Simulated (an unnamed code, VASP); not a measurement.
# WSeS in two plane-wave programs, part 2 of 2

One calculation is typed for both programs; each brings its own data sets. How far apart do they land? Of the first pair: The structure shown is the start of the unnamed-code relaxation below; VASP solves that cell, so the two are compared at the walk's first step.

VASP 6.6.1 and the unnamed code.

So far: The structure; the unnamed code: relaxation, PBE with D3(BJ); VASP: single point, PBE with D3(BJ), start cell, pair 1.

**4. Side by side**

Known differences besides the potentials themselves: the unnamed code cuts the interaction across the vacuum, VASP repeats the sheet with a dipole correction (LDIPOL); the data sets hold 72 valence electrons in the unnamed code (on its default PAW (the set named soft_2) files) and 36 in VASP; the cutoff is 420 eV in the unnamed code and 520 eV in VASP. Total energies have different zeros and are not compared.

Forces (eV/Å; atoms numbered as in POSCAR):

| atom | unnamed code x, y, z | VASP x, y, z |
| --- | --- | --- |
| W1 | 0.000, 0.000, 0.053 | 0.000, 0.000, 0.052 |
| W2 | 0.000, 0.000, -0.036 | 0.000, 0.000, -0.035 |
| S3 | 0.000, 0.000, -0.497 | 0.000, 0.000, -0.572 |
| S4 | 0.000, 0.000, 0.496 | 0.000, 0.000, 0.572 |
| Se5 | 0.000, 0.000, 0.477 | 0.000, 0.000, 0.442 |
| Se6 | 0.000, 0.000, -0.492 | 0.000, 0.000, -0.459 |

The forces differ by 28 meV/Å r.m.s., which is 11.3 % of the r.m.s. force of 0.243 eV/Å (both taken over all components). Where the cell holds vacuum, a pressure given here is an average over it and none of the material.

**5. The unnamed code: relaxation, PBE with D3(BJ)**

This run makes the geometry at which the two programs are then compared.

The structure compared here is the end of the unnamed-code relaxation.

This is the run of step 2 again, met here at its other cell.

**6. VASP: single point, PBE with D3(BJ), relaxed cell, pair 2**

The same cell, functional, mesh and smearing now go to VASP, with its own data sets.

Input file INCAR:

```
SYSTEM = WSeS
PREC = Accurate
ENCUT = 520
EDIFF = 1E-06
NELM = 120
ISMEAR = -1
SIGMA = 0.02
LREAL = .FALSE.
ALGO = Normal
GGA = PE
IVDW = 12
NBANDS = 24
LASPH = .TRUE.
LORBIT = 11
LWAVE = .FALSE.
LCHARG = .FALSE.
ISIF = 2
LDIPOL = .TRUE.
IDIPOL = 3
DIPOL = 0.5 0.5 0.499
LVHAR = .TRUE.
GGA_COMPAT = .FALSE.
EFERMI = MIDGAP
NELMDL = -8
KPAR = 2
```

Input file POSCAR:

```
WSeS
1.0
    3.2186971181      0.0000000000      0.0000000000
   -1.6093485591      2.7874734714      0.0000000000
    0.0000000000      0.0000000000     46.3000000000
W S Se
2 2 2
Direct
    0.3333333333      0.6666666667      0.4320387028
    0.6666666667      0.3333333333      0.5658087203
    0.6666666667      0.3333333333      0.4655539530
    0.6666666667      0.3333333333      0.3984584604
    0.0000000000      0.0000000000      0.6027387596
    0.0000000000      0.0000000000      0.5289219222
```

Input file KPOINTS:

```
Automatic mesh
0
Gamma
9 9 1
0 0 0
```

Potentials, in the order of the species: W, S and Se (PBE family, release 64).

On the command line:

```bash
mpirun -np 2 vasp_std
```

Numbers of over 12 decimals in the logs are rounded to 6 here.

What it wrote:

```text
[... set-up lines as in an earlier step ...]
 entering main loop
       N       E                     dE             d eps       ncg     rms          rms(c)
DAV:   1     0.292940040030E+03    0.29294E+03   -0.12058E+04   576   0.110E+03
DAV:   2    -0.518488041575E+01   -0.29812E+03   -0.28767E+03   904   0.209E+02
DAV:   3    -0.466064428423E+02   -0.41422E+02   -0.41205E+02   744   0.923E+01
DAV:   4    -0.476705918677E+02   -0.10641E+01   -0.10567E+01   776   0.182E+01
[...]
DAV:  28    -0.452333757036E+02   -0.12073E-05   -0.20771E-08   376   0.507E-04    0.344E-04
DAV:  29    -0.452333767310E+02   -0.10273E-05   -0.25345E-08   408   0.417E-04    0.253E-04
DAV:  30    -0.452333770721E+02   -0.34117E-06   -0.64222E-09   360   0.288E-04
   1 F= -.47566781E+02 E0= -.47566781E+02  d E =-.288847E-12
```

Hardware: 2 MPI ranks of Intel Xeon Platinum 8375C at 2.90GHz (Ice Lake), shared host.

From OUTCAR (step 6):

```text
 Edisp (eV)   -2.33340

  Total      -0.39441    -0.39441    -0.34032     0.00000     0.00000    -0.00000
  in kB      -1.52120    -1.52120    -1.31260     0.00000     0.00000    -0.00000
  external pressure =       -1.45 kB  Pullay stress =        0.00 kB

 POSITION                                       TOTAL-FORCE (eV/Angst)
 -----------------------------------------------------------------------------------
     -0.00000      1.85832     20.00339        -0.000000      0.000000      0.003623
      1.60935      0.92916     26.19694        -0.000000      0.000000      0.008805
      1.60935      0.92916     21.55515         0.000000      0.000000     -0.068999
      1.60935      0.92916     18.44863        -0.000000     -0.000000      0.057106
      0.00000      0.00000     27.90680         0.000000     -0.000000     -0.046656
      0.00000      0.00000     24.48908        -0.000000      0.000000      0.046122
 -----------------------------------------------------------------------------------
    total drift:                               -0.000000     -0.000000      0.000117

  FREE ENERGIE OF THE ION-ELECTRON SYSTEM (eV)
  ---------------------------------------------------
  free  energy   TOTEN  =       -47.5667811704 eV

  energy  without entropy=      -47.5667811704  energy(sigma->0) =      -47.56678117

[... 1 part as in an earlier step ...]

[... 2 further parts left out ...]
[key lines of the parts left out:]
E-fermi :  -1.5995
```

**7. Side by side**

What differs besides the data sets and the points named for the pairs above, as far as they apply: the data sets hold 72 valence electrons in the unnamed code (on its default PAW (the set named soft_2) files) and 36 in VASP. Total energies have different zeros and are not compared.

The two programs side by side:

| quantity | unnamed code | VASP | difference |
| --- | --- | --- | --- |
| gap on the k mesh (eV) | 1.015 | 1.032 | -0.017 |

Forces (eV/Å; atoms numbered as in POSCAR):

| atom | unnamed code x, y, z | VASP x, y, z |
| --- | --- | --- |
| W1 | 0.000, 0.000, 0.005 | 0.000, 0.000, 0.004 |
| W2 | 0.000, 0.000, 0.008 | 0.000, 0.000, 0.009 |
| S3 | 0.000, 0.000, -0.005 | 0.000, 0.000, -0.069 |
| S4 | 0.000, 0.000, -0.009 | 0.000, 0.000, 0.057 |
| Se5 | 0.000, 0.000, -0.008 | 0.000, 0.000, -0.047 |
| Se6 | 0.000, 0.000, 0.010 | 0.000, 0.000, 0.046 |

The forces differ by 25 meV/Å r.m.s., where the r.m.s. force is 0.004 eV/Å in the unnamed code and 0.026 eV/Å in VASP: the atoms lie near their places of rest in the unnamed code, so a percentage would say little (all taken over all components). A gap on the mesh is an upper bound, since the band edges may lie between its points; neither run holds spin-orbit coupling, which can move the band edges of a compound of W. Where the cell holds vacuum, a pressure given here is an average over it and none of the material.

**8. Summary of results**

| Quantity | Value |
| --- | --- |
| r.m.s. force difference (single point, PBE with D3(BJ), start cell, pair 1) | 11 % of the r.m.s. force |
| r.m.s. force difference (single point, PBE with D3(BJ), relaxed cell, pair 2) | 25 meV/Å |

What this shows: The r.m.s. force difference is 11 % of the r.m.s. force (single point, PBE with D3(BJ), start cell, pair 1), beyond the 3 % picked in this series as the mark of a large difference. The data sets hold unlike numbers of valence electrons (72 in the unnamed code and 36 in VASP), so part of the differences may come from the potentials. What causes the difference of the single point, PBE with D3(BJ), start cell, pair 1 pair stays open here. What causes the difference of the single point, PBE with D3(BJ), relaxed cell, pair 2 pair stays open here. Such differences can come from data sets, numerical settings and the points named under the comparisons, not from the functional's error against experiment.

[Lines on the potential files, build, host, timing and source positions are cut from VASP's logs without a mark.]

[Logs are printed without paths, hosts, clocks, repeated set-up lines and the standing remarks that a program may print on its own settings, such as how far it seeks lower states.]

[Hosts, paths, dates, database ids (printed as entryN), source tags and the programs' standing remarks are cut or masked in the printed files.]

[VASP runs that did not converge can be left out without a line of their own.]
